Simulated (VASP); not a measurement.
Output of a VASP run:

### OSZICAR
```
       N       E                     dE             d eps       ncg     rms          rms(c)
DAV:   1     0.196329099658E+03    0.19633E+03   -0.12619E+04   971   0.187E+03
DAV:   2     0.421746248149E+01   -0.19211E+03   -0.18839E+03  1058   0.426E+02
DAV:   3    -0.149102597333E+02   -0.19128E+02   -0.18590E+02  1210   0.119E+02
DAV:   4    -0.154808799831E+02   -0.57062E+00   -0.56987E+00  1212   0.218E+01
DAV:   5    -0.154952734673E+02   -0.14393E-01   -0.14391E-01  1414   0.347E+00    0.998E+00
DAV:   6    -0.150383597221E+02    0.45691E+00   -0.10512E+00  1442   0.120E+01    0.688E+00
DAV:   7    -0.149904434132E+02    0.47916E-01   -0.29237E-01  1291   0.376E+00    0.180E+00
DAV:   8    -0.149857848936E+02    0.46585E-02   -0.27399E-02  1232   0.181E+00    0.640E-01
DAV:   9    -0.149854279370E+02    0.35696E-03   -0.20311E-03  1161   0.352E-01    0.146E-01
DAV:  10    -0.149854220791E+02    0.58579E-05   -0.29289E-04  1304   0.146E-01    0.726E-02
DAV:  11    -0.149854220374E+02    0.41689E-07   -0.22360E-05  1130   0.332E-02    0.152E-02
DAV:  12    -0.149854218064E+02    0.23099E-06   -0.12403E-06   845   0.994E-03
   1 F= -.13152194E+02 E0= -.13152194E+02  d E =-.131522E+02
```

### OUTCAR
```
------------------------ aborting loop because EDIFF is reached ----------------------------------------
  FORCE on cell =-STRESS in cart. coord.  units (eV):
  Direction    XX          YY          ZZ          XY          YZ          ZX
  --------------------------------------------------------------------------------------
  Total        1.8343969      1.8343974      1.8477517      0.0000000      0.0000000      0.0000000
  in kB       50.0318966     50.0319114     50.3961402      0.0000000      0.0000000      0.0000000
  external PRESSURE =       0.1533160 kB  Pullay stress =      50.0000000 kB
  volume of cell :       58.74
      direct lattice vectors                 reciprocal lattice vectors
     1.793045978 -3.105647194  0.000000000     0.278855091 -0.160997038  0.000000000
     1.793045978  3.105647194  0.000000000     0.278855091  0.160997038  0.000000000
     0.000000000  0.000000000  5.274525324     0.000000000  0.000000000  0.189590520
  FREE ENERGIE OF THE ION-ELECTRON SYSTEM (eV)
  ---------------------------------------------------
  free  energy   TOTEN  =       -14.9854218064 eV

  energy  without entropy=      -14.9854218064  energy(sigma->0) =      -14.98542181
  enthalpy is  TOTEN    =       -13.1521943923 eV   P V=        1.8332274141

 reached required accuracy - stopping structural energy minimisation
```
(Selected blocks of OUTCAR.)

**POSCAR**
```
SnS2
1
    1.7930459778    -3.1056471938    -0.0000000000
    1.7930459778     3.1056471938     0.0000000000
    0.0000000000    -0.0000000000     5.2745253237
Sn S
1 2
Direct
  0.0000000000   0.0000000000   1.0000000000
  0.3333330000   0.6666670000   0.2775276940
  0.6666670000   0.3333330000   0.7224723060
```

Task: Reconstruct the remaining input files.

Result: One answer among several that fit: the input of the run itself, LDA (Ceperley-Alder, Perdew-Zunger), plane waves, VASP's LDA PAW potentials (set 64).

KPOINTS:
```
K-points
0
Gamma
  7 7 4
```

### INCAR
```
LMAXMIX  =  4   # l cut-off of mixed one-centre charges
LREAL  =  .FALSE.   # projection in real space or not
NSW  =  40   # most ionic steps
LWAVE  =  .FALSE.
SIGMA  =  0.05   # width (eV)
ISMEAR  =  0   # Gaussian
PREC  =  Accurate
IBRION  =  2   # conjugate gradients
NELM  =  100   # most electronic steps
LASPH  =  .TRUE.   # aspherical one-centre terms
EDIFF  =  1E-6
SYSTEM  =  SnS2
EDIFFG  =  -0.02
PSTRESS  =  50
ENCUT  =  500
ISIF  =  3
ALGO  =  Normal   # blocked Davidson
LCHARG  =  .FALSE.
```

POTCAR, in this order: Sn_d S (LDA.64 set). Program: vasp_std.

The compound is SnS2 in the 1T layered structure. It was relaxed first under an external pressure of 5 GPa.
